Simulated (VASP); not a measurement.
**Pb4Br8Cl (a cell with a defect): single point with PBE**

Crystal: Pb4Br8Cl (a cell with a defect).

```
Br Pb Cl
1.0
     8.01079   -0.03520    0.00331
    -0.04167    9.48234   -0.14852
     0.00194   -0.07367    4.65178
Br Pb Cl
8 4 1
Direct
  0.85816 0.05721 0.26233
  0.12133 0.91805 0.74090
  0.39119 0.44280 0.26534
  0.65470 0.59003 0.74825
  0.48615 0.82799 0.27919
  0.55422 0.17691 0.76959
  0.96704 0.65460 0.23084
  0.02294 0.35602 0.71482
  0.28334 0.07941 0.30089
  0.72426 0.92616 0.74520
  0.75974 0.41463 0.23939
  0.24685 0.60438 0.75813
  0.06943 0.29126 0.20662
```

The cell was built by a generator and needn't be a form met in nature.

* Program: VASP 6.6.1
* Task: single point
* Functional: PBE
* Potentials or basis: VASP PAW PBE potentials, release 64 (Br, Pb_d, Cl)
* Cutoff: 520 eV
* k mesh: 2 × 2 × 3
* Occupations: fermi-dirac, width 0.1 eV
* Spin: no spin polarisation
* Dipole correction: no
* Further INCAR settings: ALGO = Fast; EDIFF = 1e-06; NBANDS = 72

The pressure is 9.4 GPa and the largest force is 1.190 eV/Å. The band gap on the k mesh is none (metal or under the smearing width).

Forces in eV/Å, atoms in the order of the input:
```
Br  -0.563 -0.537  0.169
Br   0.539  0.125  0.463
Br   0.007  0.132 -0.257
Br  -0.077 -0.113  0.141
Br  -0.355 -0.270 -0.326
Br  -0.881  0.638  0.014
Br   0.787  0.509  0.186
Br  -0.014  0.109 -0.086
Pb   0.588 -0.462 -0.114
Pb   0.284 -1.145  0.150
Pb  -1.050  0.086  0.001
Pb   0.212  0.324  0.073
Cl   0.521  0.604 -0.414
```

Stress tensor (GPa, compression positive):
```
 8.92  0.17  0.14
 0.17  8.30 -0.19
 0.14 -0.19 10.83
```

Levels at points of the mesh, in eV from the Fermi level:
| k point | band 56 | band 57 | band 58 | band 59 | band 60 | band 61 | band 62 | band 63 |
| --- | --- | --- | --- | --- | --- | --- | --- | --- |
| (0.00, 0.00, 0.00) | -2.03 | -1.73 | -1.60 | -1.00 | 0.39 | 1.90 | 2.06 | 2.18 |
| (0.50, 0.00, 0.00) | -1.85 | -1.74 | -1.67 | -0.85 | 0.40 | 1.51 | 1.75 | 1.93 |
| (0.00, 0.50, 0.00) | -1.97 | -1.78 | -1.67 | -0.83 | 0.30 | 1.93 | 2.03 | 2.10 |
| (0.50, 0.50, 0.00) | -1.84 | -1.72 | -1.43 | -0.87 | 0.38 | 1.53 | 1.63 | 1.76 |

Run time: 2.5 min on 1 thread of Intel(R) Xeon(R) 6975P-C (Granite Rapids), on a shared host, peak memory 0.48 GiB.

Caveat: the k mesh is coarse (spacing up to 0.45 Å⁻¹), so the values aren't converged; an odd number of electrons without spin polarisation forces a metal; a magnetic or distorted state may lie lower. The run has no spin-orbit coupling, so splittings on Pb are missing.
